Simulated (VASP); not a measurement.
# GaAs (Imm2) in VASP: relaxation of the atoms with PBE

Aim: the relaxation of the atoms of GaAs with PBE.

Program: VASP 6.6.1. These are calculated values, not measurements. Logs are shortened: lines on timing, memory, paths and dates and some standing lists are left out, and cuts for length are marked.

## Step 1: The cell of the first run

The structure is orthorhombic, space group Imm2 (No. 44). The conventional cell has a = 4.038 Å, b = 4.103 Å, c = 5.803 Å, α = 90.00°, β = 90.00°, γ = 90.00°. Ga (site symmetry mm2) has 4 As at 2.49 to 2.51 Å within 3.3 Å. Within 3.3 Å of As (site symmetry mm2) lie 4 Ga at 2.49 to 2.51 Å.

## Step 2: Relaxation of the atoms, PBE (strained cell)

INCAR

```
SYSTEM = GaAs
PREC     = Accurate       ! precision mode
ENCUT    = 450            ! plane-wave cutoff, eV
EDIFF    = 1E-7           ! SCF threshold, eV
ISMEAR   = 0              ! smearing method
SIGMA    = 0.02           ! smearing width, eV
LREAL    = .FALSE.        ! projectors in reciprocal space
LASPH    = .TRUE.         ! aspherical terms in the spheres
NELM     = 120            ! most SCF steps
ALGO     = Normal         ! electronic algorithm
ISIF     = 2              ! what is computed and relaxed
LWAVE    = .FALSE.        ! write WAVECAR
LCHARG   = .FALSE.        ! write CHGCAR
GGA      = PE             ! functional
IBRION   = 2              ! ionic algorithm
NSW      = 60             ! ionic steps
EDIFFG   = -0.002         ! ionic threshold
GGA_COMPAT= .FALSE.      
NELMIN   = 4
```

KPOINTS

```
Automatic mesh
0
G
  10 10 10
  0 0 0
```

POSCAR

```
GaAs
1.0
   -0.0229822560      2.8785275595      2.9015098154
    2.8785275595     -0.0229822560      2.9015098154
    2.8555453035      2.8555453035      0.0000000000
Ga As
1 1
Direct
    0.0000000000      0.0000000000      0.0000000000
    0.2500000000      0.2500000000      0.2500000000
```

Potentials or basis: VASP PAW PBE potentials, release 64 (Ga_d, As).

Started as:

```bash
$ cat potpaw_PBE.64/Ga_d/POTCAR potpaw_PBE.64/As/POTCAR > POTCAR
$ mpirun -np 1 vasp_std > vasp.out
```

OUTCAR:

```text
SYSTEM = GaAs
   PREC = Accurate
   ENCUT = 450
   EDIFF = 1E-7
   ISMEAR = 0
   LREAL = .FALSE.
   LASPH = .TRUE.
   NELM = 120
   ISIF = 2
   GGA = PE
   IBRION = 2
   NSW = 60
   EDIFFG = -0.002
   NELMIN = 4

 ion  position               nearest neighbor table
   1  0.000  0.000  0.000-   2 2.49   2 2.49   2 2.51   2 2.51
   2  0.250  0.250  0.250-   1 2.49   1 2.49   1 2.51   1 2.51

  LATTYP: Found a body centered orthorhombic cell.
 ALAT       =     4.0383508962
 B/A-ratio  =     1.0160965795
 C/A-ratio  =     1.4369775634

  Lattice vectors:

 A1 = (   0.0229822560,  -2.8785275595,  -2.9015098154)
 A2 = (  -0.0229822560,   2.8785275595,  -2.9015098154)
 A3 = (   2.8785275595,  -0.0229822560,   2.9015098154)

Analysis of symmetry for initial positions (statically):
=====================================================================
 Subroutine PRICEL returns:
 Original cell was already a primitive cell.

 Routine SETGRP: Setting up the symmetry group for a
 body centered orthorhombic supercell.

 Subroutine GETGRP returns: Found  4 space group operations
 (whereof  4 operations were pure point group operations)
 out of a pool of  8 trial point group operations.

The static configuration has the point symmetry C_2v.

Analysis of symmetry for dynamics (positions and initial velocities):
=====================================================================
 Subroutine PRICEL returns:
 Original cell was already a primitive cell.

 Routine SETGRP: Setting up the symmetry group for a
 body centered orthorhombic supercell.

 Subroutine GETGRP returns: Found  4 space group operations
 (whereof  4 operations were pure point group operations)
 out of a pool of  8 trial point group operations.

The dynamic configuration has the point symmetry C_2v.

 Subroutine INISYM returns: Found  4 space group operations
 (whereof  4 operations are pure point group operations),
 and found     1 'primitive' translations

----------------------------------------------------------------------------------------

                                     Primitive cell

  volume of cell :      48.0803

  direct lattice vectors                    reciprocal lattice vectors
    -0.022982256  2.878527560  2.901509815    -0.172324077  0.172324077  0.172324077
     2.878527560 -0.022982256  2.901509815     0.172324077 -0.172324077  0.172324077
     2.855545304  2.855545304  0.000000000     0.175097905  0.175097905 -0.172324077

  length of vectors
     4.087200546  4.087200546  4.038350896     0.298474056  0.298474056  0.301685499

  position of ions in fractional coordinates (direct lattice)
     0.000000000  0.000000000  0.000000000
     0.250000000  0.250000000  0.250000000

  ion indices of the primitive-cell ions
   primitive index   ion index
                 1           1
                 2           2

----------------------------------------------------------------------------------------

 KPOINTS: Automatic mesh

Automatic generation of k-mesh.
 Grid dimensions read from file:
 generate k-points for:   10   10   10

 Generating k-lattice:

  Cartesian coordinates                     Fractional coordinates (reciprocal lattice)
    -0.017232408  0.017232408  0.017232408     0.100000000 -0.000000000  0.000000000
     0.017232408 -0.017232408  0.017232408    -0.000000000  0.100000000  0.000000000
     0.017509790  0.017509790 -0.017232408     0.000000000  0.000000000  0.100000000

  Length of vectors
     0.029847406  0.029847406  0.030168550

  Shift w.r.t. Gamma in fractional coordinates (k-lattice)
     0.000000000  0.000000000  0.000000000

 Subroutine IBZKPT returns following result:
 ===========================================

 Found    171 irreducible k-points:

 Following reciprocal coordinates:
            Coordinates               Weight
  0.000000  0.000000  0.000000      1.000000
  0.100000  0.000000  0.000000      4.000000
  0.200000  0.000000  0.000000      4.000000
  0.300000 -0.000000  0.000000      4.000000
  0.400000  0.000000  0.000000      4.000000
  0.500000 -0.000000  0.000000      2.000000
[... 16 lines left out ...]
  0.300000  0.300000  0.000000      2.000000
  0.400000  0.300000  0.000000      4.000000
 [... further k-points ...]
   k-points           NKPTS =    171   k-points in BZ     NKDIM =    171   number of bands    NBANDS=     13
   number of dos      NEDOS =    301   number of ions     NIONS =      2
   total plane-waves  NPLWV =  21952
   dimension x,y,z NGX =    28 NGY =   28 NGZ =   28
   dimension x,y,z NGXF=    56 NGYF=   56 NGZF=   56
   ions per type =               1   1
   NGX,Y,Z   is equivalent  to a cutoff of  11.39, 11.39, 11.53 a.u.
   NGXF,Y,Z  is equivalent  to a cutoff of  22.78, 22.78, 23.05 a.u.
 SYSTEM =  GaAs
   PREC   = accura    normal or accurate (medium, high low for compatibility)
   ISTART =      0    job   : 0-new  1-cont  2-samecut
   ICHARG =      2    charge: 1-file 2-atom 10-const
   ISPIN  =      1    spin polarized calculation?
   LNONCOLLINEAR =      F non collinear calculations
   LSORBIT =      F    spin-orbit coupling
   LASPH  =      T    aspherical Exc in radial PAW
   ENCUT  =  450.0 eV  33.07 Ry    5.75 a.u.   7.07  7.07  6.99*2*pi/ulx,y,z
   NELM   =    120;   NELMIN=  4; NELMDL= -5     # of ELM steps
   EDIFF  = 0.1E-06   stopping-criterion for ELM
   LREAL  =      F    real-space projection
   EDIFFG = -.2E-02   stopping-criterion for IOM
   NSW    =     60    number of steps for IOM
   IBRION =      2    ionic relax: 0-MD 1-quasi-New 2-CG
   NFREE  =      1    steps in history (QN), initial steepest desc. (CG)
   ISIF   =      2    stress and relaxation
   ISYM   =      2    0-nonsym 1-usesym 2-fastsym
   POTIM  = 0.5000    time-step for ionic-motion
   TEBEG  =    0.0;   TEEND  =   0.0 temperature during run
   PSTRESS=    0.0 pullay stress
   NELECT =      18.0000    total number of electrons
   NUPDOWN=      -1.0000    fix difference up-down
   EMIN   =  10.00;   EMAX   =-10.00  energy-range for DOS
   EFERMI =   0.00;   METHOD = LEGACY
   ISMEAR =     0;   SIGMA  =   0.02  broadening in eV -4-tet -1-fermi 0-gaus
   EFERMI_NEDOS =   21; number of points for ismear=-14 and -15
   IALGO  =     38    algorithm
   IMIX   =      4    mixing-type and parameters
     AMIX     =   0.40;   BMIX     =  1.00
     AMIX_MAG =   1.60;   BMIX_MAG =  1.00
  volume/ion in A,a.u.               =      24.04       162.23
  Fermi-wavevector in a.u.,A,eV,Ry     =   1.179895  2.229678 18.941374  1.392152
  Thomas-Fermi vector in A             =   2.316197
   LORBIT       =      0    0 simple, 1 ext, 2 COOP (PROOUT), +10 PAW based schemes
   GGA     = PE    functional components
   LHFCALC =     F    Hartree Fock is set to
   AEXX    =    0.0000 exact exchange contribution
   IVDW    =     0    specifies the selected vdW correction
   LEPSILON=     F    determine dielectric tensor
   LRPA    =     F    only Hartree local field effects (RPA)
 conjugate gradient relaxation of ions
 non-spin polarized calculation
 Gauss-broadening in eV      SIGMA  =   0.02
  energy-cutoff  :      450.00
  volume of cell :       48.08
 maximum number of plane-waves:      1053
   NGX = 15   NGY = 15   NGZ = 13

--------------------------------------- Ionic step        1  -------------------------------------------

 number of electron      18.0000017 magnetization

 Free energy of the ion-electron system (eV)
  ---------------------------------------------------
  ext. energy  EPLUGINS =         0.00000000
  ---------------------------------------------------
  free energy    TOTEN  =        -8.27074736 eV

  energy without entropy =       -8.27073732  energy(sigma->0) =       -8.27074234

------------------------ aborting loop because EDIFF is reached ----------------------------------------

  FORCE on cell =-STRESS in cart. coord.  units (eV):
  Direction    XX          YY          ZZ          XY          YZ          ZX
  --------------------------------------------------------------------------------------
  -------------------------------------------------------------------------------------
  Total       -0.1684681     -0.1684681     -0.3111437      0.3049249      0.0000000      0.0000000
  in kB       -5.6138528     -5.6138528    -10.3682268     10.1609963      0.0000000      0.0000000
  external PRESSURE =      -7.1986441 kB  Pullay stress =       0.0000000 kB

 VOLUME and BASIS-vectors are now :
 -----------------------------------------------------------------------------
  energy-cutoff  :      450.00
  volume of cell :       48.08
      direct lattice vectors                 reciprocal lattice vectors
    -0.022982256  2.878527560  2.901509815    -0.172324077  0.172324077  0.172324077
     2.878527560 -0.022982256  2.901509815     0.172324077 -0.172324077  0.172324077
     2.855545304  2.855545304  0.000000000     0.175097905  0.175097905 -0.172324077
[... 37 lines left out ...]
 POSITION                                       TOTAL-FORCE (eV/Angst)
 -----------------------------------------------------------------------------------
      2.85555      2.85555      5.79857        -0.000000     -0.000000     -0.020821
      1.42777      1.42777      1.45521         0.000000      0.000000      0.020821
 -----------------------------------------------------------------------------------
    total drift:                                0.000001      0.000001      0.000101

  FREE ENERGIE OF THE ION-ELECTRON SYSTEM (eV)
  ---------------------------------------------------
  free  energy   TOTEN  =        -8.2712501008 eV

  energy  without entropy=       -8.2712283459  energy(sigma->0) =       -8.27123922

--------------------------------------- Ionic step        3  -------------------------------------------

 number of electron      18.0000016 magnetization

 Free energy of the ion-electron system (eV)
  ---------------------------------------------------
  ext. energy  EPLUGINS =         0.00000000
  ---------------------------------------------------
  free energy    TOTEN  =        -8.27127740 eV

  energy without entropy =       -8.27125484  energy(sigma->0) =       -8.27126612

 E-fermi :   3.4358     XC(G=0):  -9.3111

 val. band max:        3.4355714426   @ k =   0.0000   0.0000   0.0000
 cond. band min:       3.4360201964   @ k =   0.0000   0.0000   0.0000
 fundamental gap:      0.0004487538
 Fermi energy:         3.4357958189

 k-point     1 :       0.0000    0.0000    0.0000
  band No.  band energies     occupation
      1     -11.3412      2.00000
      2     -11.3394      2.00000
      3     -11.3391      2.00000
      4     -11.2755      2.00000
      5     -11.2742      2.00000
      6      -8.9302      2.00000
      7       3.3223      2.00000
      8       3.3275      2.00000
      9       3.4356      1.01266
     10       3.4360      0.98734
     11       6.9894      0.00000
     12       7.0981      0.00000
     13       7.1537      0.00000

 k-point     2 :       0.1000    0.0000    0.0000
  band No.  band energies     occupation
      1     -11.3462      2.00000
      2     -11.3385      2.00000
      3     -11.3375      2.00000
      4     -11.2756      2.00000
      5     -11.2742      2.00000
      6      -8.8248      2.00000
      7       1.7447      2.00000
      8       3.1917      2.00000
      9       3.2959      2.00000
     10       4.5513      0.00000
     11       7.2218      0.00000
[... 339 lines left out ...]
 k-point    24 :       0.4000    0.3000    0.0000
  band No.  band energies     occupation
      1     -11.4124      2.00000
      2     -11.3102      2.00000
      3     -11.3096      2.00000
      4     -11.2872      2.00000
      5     -11.2681      2.00000
      6      -7.3736      2.00000
      7      -2.1704      2.00000
      8       0.9502      2.00000
      9       1.4121      2.00000
     10       5.3469      0.00000
     11       6.1397      0.00000
     12      10.3806      0.00000
     13      11.0302      0.00000

 [... further k-points ...]

------------------------ aborting loop because EDIFF is reached ----------------------------------------

  FORCE on cell =-STRESS in cart. coord.  units (eV):
  Direction    XX          YY          ZZ          XY          YZ          ZX
  --------------------------------------------------------------------------------------
  -------------------------------------------------------------------------------------
  Total       -0.1691740     -0.1691740     -0.3093010      0.2386450      0.0000000      0.0000000
  in kB       -5.6373760     -5.6373760    -10.3068216      7.9523551      0.0000000      0.0000000
  external PRESSURE =      -7.1938579 kB  Pullay stress =       0.0000000 kB

 VOLUME and BASIS-vectors are now :
 -----------------------------------------------------------------------------
  energy-cutoff  :      450.00
  volume of cell :       48.08
      direct lattice vectors                 reciprocal lattice vectors
    -0.022982256  2.878527560  2.901509815    -0.172324077  0.172324077  0.172324077
     2.878527560 -0.022982256  2.901509815     0.172324077 -0.172324077  0.172324077
     2.855545304  2.855545304  0.000000000     0.175097905  0.175097905 -0.172324077

 POSITION                                       TOTAL-FORCE (eV/Angst)
 -----------------------------------------------------------------------------------
      2.85555      2.85555      5.79727        -0.000000     -0.000000     -0.000133
      1.42777      1.42777      1.45650         0.000000      0.000000      0.000133
 -----------------------------------------------------------------------------------
    total drift:                                0.000001      0.000001      0.000376

  FREE ENERGIE OF THE ION-ELECTRON SYSTEM (eV)
  ---------------------------------------------------
  free  energy   TOTEN  =        -8.2712774015 eV

  energy  without entropy=       -8.2712548367  energy(sigma->0) =       -8.27126612

 reached required accuracy - stopping structural energy minimisation
```

Wall time 59 s (1 thread of Intel Xeon 6975P-C (Granite Rapids), shared host); peak memory 0.23 GiB.

Results:

```
Free energy               : -8.2713 eV
Energy gained by relaxing : 0.3 meV/atom
Ionic steps               : 3
Pressure after relaxing   : -0.7 GPa
Band gap on the k mesh    : zero (filled and empty bands touch)
```

Stress tensor (GPa, compression positive):
```
-0.56  0.80  0.00
 0.80 -0.56  0.00
 0.00  0.00 -1.03
```

The path:
| step | energy change (eV) | largest force (eV/Å) | pressure (GPa) |
| --- | --- | --- | --- |
| 1 | 0.0000 | 0.0923 | -0.72 |
| 2 | -0.0005 | 0.0208 | -0.72 |
| 3 | -0.0005 | 0.0001 | -0.72 |

Final structure:
```
Ga As
1.0
    -0.02298    2.87853    2.90151
     2.87853   -0.02298    2.90151
     2.85555    2.85555    0.00000
Ga As
1 1
Direct
  0.99901 0.99901 0.00099
  0.25099 0.25099 0.24901
```

Levels at points of the mesh, in eV from the Fermi level:
```tsv
k point	band 7	band 8	band 9	band 10	band 11	band 12
(0.00, 0.00, 0.00)	-0.11	-0.11	0.00	0.00	3.55	3.66
(0.50, 0.00, 0.00)	-6.39	-1.14	-1.03	0.83	4.53	4.63
(0.50, 0.50, 0.00)	-6.64	-2.59	-2.42	1.47	1.73	9.57
(0.00, 0.00, 0.50)	-6.37	-1.17	-1.14	0.69	4.50	4.51
(0.50, 0.00, 0.50)	-6.59	-2.55	-2.55	1.49	1.59	9.58
```

Caveat: the cell differs from its parent crystal (strained cell); semilocal functionals underestimate gaps, and a narrow one can read as zero.
